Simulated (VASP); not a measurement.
A run of VASP 6.6.1 is set up as follows.

POSCAR

```
AlBP2
1.0
    3.4921110836     -0.0422545441      0.0000000000
   -0.0422545441      3.4921110836      0.0000000000
    0.0000000000      0.0000000000      5.2135754173
B P Al
1 2 1
Direct
    0.0000000000      0.0000000000      0.0000000000
    0.0000000000      0.5000000000      0.2091361165
    0.5000000000      0.0000000000      0.7908638835
    0.5000000000      0.5000000000      0.5000000000
```

File INCAR.step1:

```
  PREC = Accurate
  ENCUT = 520
  ISMEAR = 0
  SIGMA = 0.01
  LREAL = False
  LASPH = True
  NELM = 100
  NBANDS = 16
  GGA = PE
  ALGO = Normal
  EDIFF = 1E-4
  LWAVE = True
  LCHARG = False
```

INCAR.step2

```
  PREC = Accurate
  ENCUT = 520
  EDIFF = 1E-6
  ISMEAR = 0
  SIGMA = 0.01
  LREAL = False
  LASPH = True
  NELM = 100
  ALGO = Normal
  ISIF = 2
  LWAVE = False
  LCHARG = False
  METAGGA = R2SCAN
  LMIXTAU = True
  NBANDS = 16
  ISTART = 1
```

File KPOINTS:

```
regular mesh
0
Gamma
  8 8 6
```

Potentials or basis: VASP PAW PBE potentials, release 64 (B, P, Al).

Run with:

```sh
$ cat potpaw_PBE.64/B/POTCAR potpaw_PBE.64/P/POTCAR potpaw_PBE.64/Al/POTCAR > POTCAR
$ cp INCAR.step1 INCAR
$ mpirun -np 1 vasp_std > vasp.out
$ cp INCAR.step2 INCAR
$ mpirun -np 1 vasp_std > vasp.out
```

Q: What does it give for the pressure?

A: -0.4 GPa.

Q: Estimate the largest force.

A: 0.021 eV/Å.

Q: What does it give for the band gap on the k mesh?

A: 0.88 eV, indirect (least direct gap 0.98 eV).

Stress tensor (GPa, compression positive):
```
-0.49  1.28  0.00
 1.28 -0.49  0.00
 0.00  0.00 -0.31
```

Caveat: the PAW data sets were made with another functional, which shifts forces and pressure a little. A k mesh can miss the band edges.

Time and hardware: the r2SCAN single point behind this (4 atoms in its input) took 1.8 min on one MPI rank of Intel Xeon 6975P-C (Granite Rapids). The host was shared with other jobs.
